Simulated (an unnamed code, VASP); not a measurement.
# Cross-check of SnI2 (1T-SnI2, 1 layer) between VASP and the unnamed code

One calculation is typed for both programs; each brings its own data sets. How far apart do they land? Of the first pair: The structure shown is the start of the unnamed-code relaxation below; VASP solves that cell, so the two are compared at the walk's first step.

Program: the unnamed code. Level of theory: plane waves, with VASP 6.6.1 beside it; PBE. Results are calculated unless marked as measured.

### 1. Starting point

The cell holds 3 atoms: 2 I and 1 Sn. Cell: a = 4.590 Å, b = 4.590 Å, c = 18.789 Å, α = 90.0°, β = 90.0°, γ = 120.0°. Vacuum lies along c.

### 2. The unnamed code: relaxation, PBE

The unnamed code runs on its default PAW (the set named soft_2) files.

The two programs are compared at the cell with which this relaxation starts, whose forces are those of its first step.

File input.yaml:

```yaml
crystal:
  lattice:
    - [4.59, 0.0, 0.0]
    - [-2.295, 3.9750566034, 0.0]
    - [0.0, 0.0, 18.788854382]
  atoms:
    - { symbol: I, position: [0.6666666667, 0.3333333333, 0.4523958634] }
    - { symbol: Sn, position: [0.0, 0.0, 0.5] }
    - { symbol: I, position: [0.3333333333, 0.6666666667, 0.5476041366] }
kpoints:
  mp_grid: { grid: [6, 6, 1] }
hamiltonian:
  xc: pbe
scf:
  occupations: { method: fermi_dirac, width: 0.05 }
  convergence: { dr2_threshold: 1.0e-08 }
efield:
  axis: 3
  dipole_correction: true
  ramp_position: 0.97
  ramp_width: 0.04
relax:
  f_tol: 0.01
  cell: { fix: [c, alpha, beta] }
output:
  write_potential: true
  write_density: true
  volumetric_format: npy
```

Command:

```console
$ dft run input.yaml --threads 4 --pin off --max-ram 8192MiB --backend cpu --events-out ev --progress --plain --runs-dir out
```

Numbers of over 12 decimals in the logs are rounded to 6 here.

The log of the run:

```text
Warning: relax.cell: scf.convergence.dr2_threshold = 1e-8 eV is looser than the 3e-10 eV advised for a relaxation that steers and ends on the stress (1e-10 eV for each atom of the cell: 3). What an SCF threshold leaves in a stress goes as its square root, and in the free energy as the threshold itself, and one threshold admits the most on a small cell: [figures from the program's tests cut] Set scf.convergence.dr2_threshold to 3e-10 eV or tighter. The threshold is an SCF's pass mark: one that does not reach it within its budget of iterations ends unconverged, or closes short of it on a stop that the run arms, and scf.convergence.dr2_threshold's page says what that costs each kind of run
Engine: dft, aarch64-unknown-linux-gnu
Pseudopotentials: kind: paw
Pseudopotential: I, paw, valence charge 17, recommended cutoff 420 eV (normal), I.paw
Pseudopotential: Sn, paw, valence charge 14, recommended cutoff 420 eV (normal), Sn.paw
Functional definition: PBE
  parameter kappa = 0.804
  parameter beta = 0.066725
  exchange = pbe_x(kappa = kappa, mu = beta*pi^2/3)
  correlation = pbe_c(beta = beta)
Crystal: 3 atoms, lattice volume = 342.812 Å³
Basis set: ecut = 420 eV, 6741 PW (Γ), exchange–correlation on 64×64×256 points (8 copies of the dense FFT grid, shifted against one another)
Bands: 29, of which v1, the nominal top of the filled ones, is band 24 counted from 1 (23 counted from 0)
Symmetry: 6 space group operations
k-points: 7 of 36 (time reversal used)
Non-local potential: I, projectors of the file, l = 0: 2, l = 1: 2, l = 2: 2, l = 3: 2
Non-local potential: Sn, projectors of the file, l = 0: 2, l = 1: 2, l = 2: 2, l = 3: 2
PAW form: soft (Blöchl's): semilocal exchange-correlation on the pseudo side does not see the compensation charge
PAW one-centre angular grid: I, 590 points (default); XC on 64 Gauss nodes
PAW one-centre angular grid: Sn, 590 points (default); XC on 64 Gauss nodes
Initial density: superposition of atomic densities (neutral atoms: chi_scale 0, normalization atom), corrected by the library's trained network
Initial wavefunctions: pseudopotential atomic-orbital guess
Functional: x = pbe(κ = 0.804, μ = 0.219515), c = pbe(β = 0.066725)
SCF iter   1: F=—  HF=-21047.907176 eV  |F-HF|=—  |Δ(HF+E_count)|=         —  Δρ=1.56e-3  dr2=6.43e-3  ethr=1.77e-3  p=0.000 e·Å  D=3.57e-5 V/Å  ΔV_dip=-0.00 eV  dr2_dipole=1.31e-7  V_vac-E_F(+/−)=3.66/3.67 eV  ⟨swp⟩=10.3  Hψ=1167  notcnv=0
efield: sawtooth ramp at fractional position 0.9700 (set: `efield.ramp_position`, or a place that a band, a saddle search or an elastic batch's reference lends), width 0.0400; the density the first Hamiltonian is built on has a dipole p = 0.000 e·Å; the dipole correction subtracts the counter field D = 3.57e-5 V/Å, which shifts the + side's vacuum level by -0.00 eV against the − side's; the planar-averaged density in the ramp window peaks in size at 1.1e-5 e/Å³
preconditioner: auto → Resta (q_TF=auto, 1.966 Å⁻¹)  ε∞=1.7  [insulator: Δε(μ)=0.961 eV  Ē_g=9.858 eV  σ=0.050 eV  W_gap=1.00  n_scr=52 (ndim 8)  ℏωp=8.5 eV  f_vac=0.709  D(μ)=0.00/eV (n_scr^D=0)  ε∞_Penn≈1.7  vacuum switching on, ρ_ref=7.0e-3 e/Å³]
SCF iter   2: F=—  HF=-21047.907928 eV  |F-HF|=—  |Δ(HF+E_count)|=   7.52e-4  Δρ=8.53e-4  dr2=1.78e-3  ethr=1.34e-5  p=-0.000 e·Å  D=-8.07e-5 V/Å  ΔV_dip=0.00 eV  dr2_dipole=3.43e-7  V_vac-E_F(+/−)=3.67/3.66 eV  ⟨swp⟩=2.0  Hψ=460  notcnv=0  defer=2
SCF iter   3: F=—  HF=-21047.909367 eV  |F-HF|=—  |Δ(HF+E_count)|=   1.44e-3  Δρ=2.94e-4  dr2=4.24e-4  ethr=3.71e-6  p=0.001 e·Å  D=2.90e-4 V/Å  ΔV_dip=-0.01 eV  dr2_dipole=3.66e-6  V_vac-E_F(+/−)=3.65/3.65 eV  ⟨swp⟩=3.0  Hψ=411  notcnv=0  defer=2
SCF iter   4: F=—  HF=-21047.909449 eV  |F-HF|=—  |Δ(HF+E_count)|=   8.14e-5  Δρ=9.40e-5  dr2=4.56e-5  ethr=8.83e-7  p=-0.001 e·Å  D=-3.00e-4 V/Å  ΔV_dip=0.01 eV  dr2_dipole=4.83e-6  V_vac-E_F(+/−)=3.66/3.65 eV  ⟨swp⟩=3.6  Hψ=460  notcnv=0  defer=2
SCF iter   5: F=—  HF=-21047.909443 eV  |F-HF|=—  |Δ(HF+E_count)|=   6.18e-6  Δρ=5.63e-5  dr2=4.08e-5  ethr=9.49e-8  p=0.001 e·Å  D=3.95e-4 V/Å  ΔV_dip=-0.01 eV  dr2_dipole=7.13e-6  V_vac-E_F(+/−)=3.65/3.66 eV  ⟨swp⟩=3.1  Hψ=450  notcnv=0  defer=2
SCF iter   6: F=—  HF=-21047.909431 eV  |F-HF|=—  |Δ(HF+E_count)|=   1.18e-5  Δρ=2.64e-5  dr2=2.56e-6  ethr=8.51e-8  p=-0.000 e·Å  D=-1.94e-5 V/Å  ΔV_dip=0.00 eV  dr2_dipole=4.77e-8  V_vac-E_F(+/−)=3.66/3.66 eV  ⟨swp⟩=2.0  Hψ=228  notcnv=0  defer=2
[...]
relax step   9: F+E_penalty+E_count = -21051.62017648 eV  Δ(F+E_penalty+E_count) = -8.431e-5 eV  max|allowed force component| = 1.799e-3 eV/Å  Δτ_max = 0.0032 Å  P = -0.000 GPa  Ω = 341.489 Å³  energy of the carried Pulay correction = +9.280e-5 eV  fix = [c, alpha, beta]  reactions: c +0.002 GPa  (6 SCF iters, accepted)
Initial wavefunctions: pseudopotential atomic-orbital guess (no wavefunctions were taken with the density)
iter 1 solved again at ethr=1.84e-6 eV; its pass at ethr=3.10e-3 eV (dr2=8.85e-4 eV) is discarded
SCF iter   1: F=—  HF=-21051.620053 eV  |F-HF|=—  |Δ(HF+E_count)|=         —  Δρ=5.74e-6  dr2=5.68e-8  ethr=1.84e-6  p=0.000 e·Å  D=5.25e-6 V/Å  ΔV_dip=-0.00 eV  dr2_dipole=4.06e-10  V_vac-E_F(+/−)=4.94/4.94 eV  ⟨swp⟩=3.0  Hψ=1575  notcnv=0
efield: sawtooth ramp at fractional position 0.9700 (set: `efield.ramp_position`, or a place that a band, a saddle search or an elastic batch's reference lends), width 0.0400; the density the first Hamiltonian is built on has a dipole p = 0.000 e·Å; the dipole correction subtracts the counter field D = 5.25e-6 V/Å, which shifts the + side's vacuum level by -0.00 eV against the − side's; the planar-averaged density in the ramp window peaks in size at 7.3e-6 e/Å³
eigensolver tolerance schedule: the retry pair's looser diagonalisation over-reported the residual by 15586.61 of it (diagonalisation noise at an unbounded share of the residual, at the tolerance the schedule requests for it); recorded, not acted on — ethr = c·dr2/N_el stays at c = 1.0e-1
preconditioner: auto → Resta (q_TF=auto, 1.967 Å⁻¹)  ε∞=2.0  [insulator: Δε(μ)=2.069 eV  Ē_g=8.726 eV  σ=0.050 eV  W_gap=1.00  n_scr=52 (ndim 8)  ℏωp=8.5 eV  f_vac=0.625  D(μ)=0.00/eV (n_scr^D=0)  ε∞_Penn≈2.0  vacuum switching on, ρ_ref=5.5e-3 e/Å³]
SCF iter   2: F=—  HF=-21051.620142 eV  |F-HF|=—  |Δ(HF+E_count)|=   8.93e-5  Δρ=4.67e-6  dr2=3.97e-8  ethr=1.18e-10  p=0.000 e·Å  D=1.07e-5 V/Å  ΔV_dip=-0.00 eV  dr2_dipole=7.05e-10  V_vac-E_F(+/−)=4.94/4.94 eV  ⟨swp⟩=3.7  Hψ=477  notcnv=0
SCF iter   3: F=—  HF=-21051.620142 eV  |F-HF|=—  |Δ(HF+E_count)|=   2.04e-8  Δρ=2.73e-6  dr2=1.15e-8  ethr=8.28e-11  p=0.000 e·Å  D=7.11e-6 V/Å  ΔV_dip=-0.00 eV  dr2_dipole=1.44e-11  V_vac-E_F(+/−)=4.94/4.94 eV  ⟨swp⟩=2.0  Hψ=241  notcnv=0
SCF iter   4: F=-21051.620142 eV  HF=-21051.620142 eV  |F-HF|=7.96e-9  |Δ(HF+E_count)|=   4.51e-9  Δρ=1.65e-6  dr2=6.36e-9  ethr=2.08e-11  p=0.000 e·Å  D=1.09e-5 V/Å  ΔV_dip=-0.00 eV  dr2_dipole=8.11e-10  V_vac-E_F(+/−)=4.94/4.94 eV  ⟨swp⟩=12.6  Hψ=1393  notcnv=0
SCF 10 converged in 4 iterations: F = -21051.620142 eV  dr2 = 6.36e-9
relax step  10: F+E_penalty+E_count = -21051.62014191 eV  Δ(F+E_penalty+E_count) = +3.457e-5 eV  max|allowed force component| = 1.812e-3 eV/Å  Δτ_max = 0.0000 Å  P = -0.005 GPa  Ω = 341.489 Å³  fix = [c, alpha, beta]  reactions: c -0.003 GPa  stress off target by 6.21e-3 GPa on what of the cell is left free  SCF on the basis re-selected at this cell (its energy is not comparable with the rows above)  (4 SCF iters)
basis re-selected at this cell: Δ(F+E_penalty+E_count) = +3.457e-5 eV, ΔP = -0.005 GPa vs the last step (what re-selecting the basis moved, of the pressure what is left beyond the Pulay correction that the steps carried, after the strain that the cell walked since its last selection, with what the two solves' SCF thresholds leave and, on support functions, any second-order correction that the steps lacked; it is no m [...]
WARN: The output density's exchange-correlation potential varies sharply where the density is thin. Do not read a vacuum level from v_tot or v_xc, or from such a field of the output density. On a cell that repeats whose density bears no net charge and no dipole along the vacuum's axis use v_es (v_loc + v_h of the components); under efield.dipole_correction with no amplitude use v_es + v_field, which holds any externa [...]
SCF converged after 4 iterations
Free energy (F): -21051.620142 eV
Harris-Foulkes:  -21051.620142 eV  (|F-HF|=7.96e-9)
Internal energy: -21051.620142 eV  (E = F + TS)
E sigma→0 (E₀):  -21051.620142 eV
Fermi energy:    -0.955271 eV
Dipole field:    D = -0.000018 V/Å  (p = -0.000035 e·Å, saw-weighted, corrected)
Work function:   Φ+ = 4.9418 eV   Φ− = 4.9414 eV
Levels:          The Fermi level and band energies are counted from a zero that moves with the ramp; work functions are not
--- Per-component energies (eV) ---
  E_band       = -1262.291474
  E_kinetic    = 560.165620
  E_local      = -22728.974327  (includes V_loc(G=0)·N_el)
  E_nonlocal   = -215.225965
  E_hartree    = 11326.499406
  E_xc         = -638.473075
  E_vxc        = -352.152867  (∫ρ·V_xc dr)
  E_paw        = -13763.147440  (= ΣΔE_a)
  E_vpaw       = -1179.099876  (= ΣTr[D̂ρ^β])
  E_aug_tail   = -0.000027  (compensation charges beyond the density's cutoff)
  E_efield     = 0.000000  (sawtooth field / dipole correction)
  E_vefield    = 0.000166  (∫n·V_field dr)
  E_ewald      = 4407.535665
  E_smearing   = -0.000000  (= −TS)
  E_closure    = -0.000000  (closes the sum)
  Σ components = -21051.620142   (vs F -21051.620142, Δ=0.00e0)
--- Forces (eV/Å), atoms counted from 1 ---
  atom   1  I     -0.00000000     0.00000000     0.00181104
  atom   2  Sn    -0.00000000     0.00000000    -0.00005597
  atom   3  I      0.00000000    -0.00000000    -0.00175688
  max |Σ_I F_I| component: 1.81e-6 eV/Å
--- Stress (GPa, compression-positive) ---
       -0.006214       0.000000       0.000000
        0.000000      -0.006214      -0.000000
        0.000000      -0.000000      -0.003163
  P = ⅓ Tr σ = -0.0052 GPa (-0.052 kbar)
--- Band table (eV; the first three rows and the last of 7) ---
  k-point 0: bands = [... 20 lower, -3.1762, -3.0001, -3.0001, -2.4191, 0.0171, 0.8876, 0.8876, 3.3504, ... 1 higher]
  k-point 1: bands = [... 20 lower, -3.5043, -3.3028, -2.9479, -2.0583, 0.5018, 1.0699, 1.1315, 3.6622, ... 1 higher]
  k-point 2: bands = [... 20 lower, -3.9051, -3.2359, -3.0344, -2.3531, 0.7575, 1.4735, 1.7385, 3.4698, ... 1 higher]
  k-point 6: bands = [... 20 lower, -4.5412, -3.2934, -3.2934, -2.1306, 1.5074, 1.5074, 1.9847, 4.7601, ... 1 higher]
--- Relaxed structure (9 steps of the walk, 9 accepted, 1 SCFs on fresh bases) ---
  F+E_penalty+E_count = -21051.62014191 eV   max|allowed force component| = 1.812e-3 eV/Å   (the final SCF, on the basis selected at the relaxed cell)
  cell:  # Å, volume = 341.4893 Å³
    - [4.581135, -3.280698140278792e-19, 0]
    - [-2.290568, 3.967379, 0]
    - [0, 0, 18.788854382]
  atoms:
    - { symbol: I, position: [0.666667, 0.333333, 0.401924] }
    - { symbol: Sn, position: [0, 0, 0.500000] }
    - { symbol: I, position: [0.333333, 0.666667, 0.598076] }
```

It took 18 s on 4 threads of Arm Neoverse V1, shared host; peak memory 0.62 GiB.

### 3. VASP: single point, PBE, start cell, pair 1

The same cell, functional, mesh and smearing now go to VASP, with its own data sets.

Lines of VASP's logs that name or quote its potential files are left out.

File INCAR:

```
SYSTEM = SnI2
PREC = Accurate
ENCUT = 400
EDIFF = 1E-06
NELM = 120
ISMEAR = -1
SIGMA = 0.05
LREAL = .FALSE.
ALGO = Normal
GGA = PE
NBANDS = 20
LORBIT = 11
LWAVE = .FALSE.
LCHARG = .FALSE.
ISIF = 2
LDIPOL = .TRUE.
IDIPOL = 3
DIPOL = 0.5 0.5 0.5
LVHAR = .TRUE.
LASPH = .TRUE.
GGA_COMPAT = .FALSE.
EFERMI = MIDGAP
NELMDL = -8
```

File POSCAR:

```
SnI2
1.0
    4.5900000000      0.0000000000      0.0000000000
   -2.2950000000      3.9750570000      0.0000000000
    0.0000000000      0.0000000000     18.7888540000
I Sn
2 1
Direct
    0.6666666667      0.3333333333      0.4523958726
    0.3333333333      0.6666666667      0.5476041274
    0.0000000000      0.0000000000      0.5000000000
```

File KPOINTS:

```
Automatic mesh
0
Gamma
6 6 1
0 0 0
```

Potentials, in the order of the species: I and Sn_d (PBE family, release 64).

Command:

```console
$ mpirun -np 1 vasp_std
```

The log of the run:

```text
[banner, memory and clock lines left out]
running    1 mpi-ranks, on    1 nodes
 distrk:  each k-point on    1 cores,    1 groups
 distr:  one band on    1 cores,    1 groups

 POSCAR found type information on POSCAR I Sn
 POSCAR found :  2 types and       3 ions
 LDA part: xc-table for (Slater+PW92), standard interpolation
 POSCAR, INCAR and KPOINTS ok, starting setup
 FFT: planning ... GRIDC
 FFT: planning ... GRID_SOFT
 FFT: planning ... GRID
 WAVECAR not read
 entering main loop
       N       E                     dE             d eps       ncg     rms          rms(c)
DAV:   1     0.187318722265E+03    0.18732E+03   -0.10017E+04   336   0.892E+02
DAV:   2     0.149472141310E+02   -0.17237E+03   -0.16929E+03   368   0.216E+02
DAV:   3    -0.435531195368E+01   -0.19303E+02   -0.19178E+02   392   0.840E+01
DAV:   4    -0.484159533434E+01   -0.48628E+00   -0.48585E+00   380   0.148E+01
DAV:   5    -0.485125410829E+01   -0.96588E-02   -0.96584E-02   440   0.202E+00
DAV:   6    -0.485138314843E+01   -0.12904E-03   -0.12904E-03   412   0.199E-01
DAV:   7    -0.485138717034E+01   -0.40219E-05   -0.40220E-05   436   0.348E-02
DAV:   8    -0.485138728778E+01   -0.11744E-06   -0.11745E-06   344   0.492E-03    0.112E+01
DAV:   9    -0.477810255841E+01    0.73285E-01   -0.99986E-02   348   0.154E+00    0.682E+00
DAV:  10    -0.476524245608E+01    0.12860E-01   -0.13346E-01   320   0.171E+00    0.566E-01
DAV:  11    -0.476361678649E+01    0.16257E-02   -0.17203E-02   308   0.905E-01    0.314E-01
DAV:  12    -0.476374002766E+01   -0.12324E-03   -0.97568E-04   336   0.267E-01    0.391E-02
DAV:  13    -0.476376717611E+01   -0.27148E-04   -0.94330E-05   432   0.770E-02    0.183E-02
DAV:  14    -0.476383262031E+01   -0.65444E-04   -0.60143E-05   316   0.628E-02    0.129E-02
DAV:  15    -0.476386580857E+01   -0.33188E-04   -0.54775E-06   348   0.207E-02    0.679E-03
DAV:  16    -0.476395697703E+01   -0.91168E-04   -0.76567E-06   248   0.183E-02    0.410E-03
DAV:  17    -0.476401373525E+01   -0.56758E-04   -0.54900E-06   256   0.102E-02    0.214E-03
DAV:  18    -0.476402924615E+01   -0.15511E-04   -0.13332E-06   272   0.828E-03    0.937E-04
DAV:  19    -0.476403607468E+01   -0.68285E-05   -0.24139E-07   288   0.225E-03    0.602E-04
DAV:  20    -0.476404174707E+01   -0.56724E-05   -0.33866E-07   276   0.208E-03    0.153E-03
DAV:  21    -0.476404342255E+01   -0.16755E-05   -0.41449E-08   252   0.115E-03    0.443E-04
DAV:  22    -0.476404693992E+01   -0.35174E-05   -0.11021E-07   248   0.135E-03    0.779E-04
DAV:  23    -0.476404754933E+01   -0.60942E-06   -0.14254E-08   244   0.655E-04
   1 F= -.47640475E+01 E0= -.47640384E+01  d E =-.183627E-04
```

(Part 1 of 2 ends here.)

[Lines on the potential files, build, host, timing and source positions are cut from VASP's logs without a mark.]

[Logs are printed without paths, hosts, clocks, repeated set-up lines and the standing remarks that a program may print on its own settings, such as how far it seeks lower states.]

[Hosts, paths, dates, database ids (printed as entryN), source tags and the programs' standing remarks are cut or masked in the printed files.]

[VASP runs that did not converge can be left out without a line of their own.]
